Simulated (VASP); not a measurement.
SiC (4h): the LDA highest Γ mode (no LO-TO splitting) against the volume, with shape and ions relaxed at each volume; LDA's own equilibrium is at 10.156 Å³/atom. VASP (PAW), 520 eV cut-off, 10×10×3 Γ-centred mesh, Gaussian smearing of 0.010 eV, potentials Si C.  Fit ln ω as a straight line in ln V.

| V (Å³/atom) | ln(ω/cm⁻¹) |
|---|---|
| 9.242 | 6.9251 |
| 9.546 | 6.8910 |
| 9.851 | 6.8577 |
| 10.156 | 6.8250 |
| 10.46 | 6.7932 |
| 10.765 | 6.7619 |

### Question
Fit the rows as the text says and predict the value at 8.937.

### Answer
The slope is -1.07, a mode Grüneisen parameter of 1.07. The line misses the rows by up to 0.0005 and gives 6.9614 at 8.937. The run gave 6.9601, -0.0013 from the line.

Left out are failed runs and those whose mesh is unfit for this quantity.

The compound is SiC in the 4h structure.
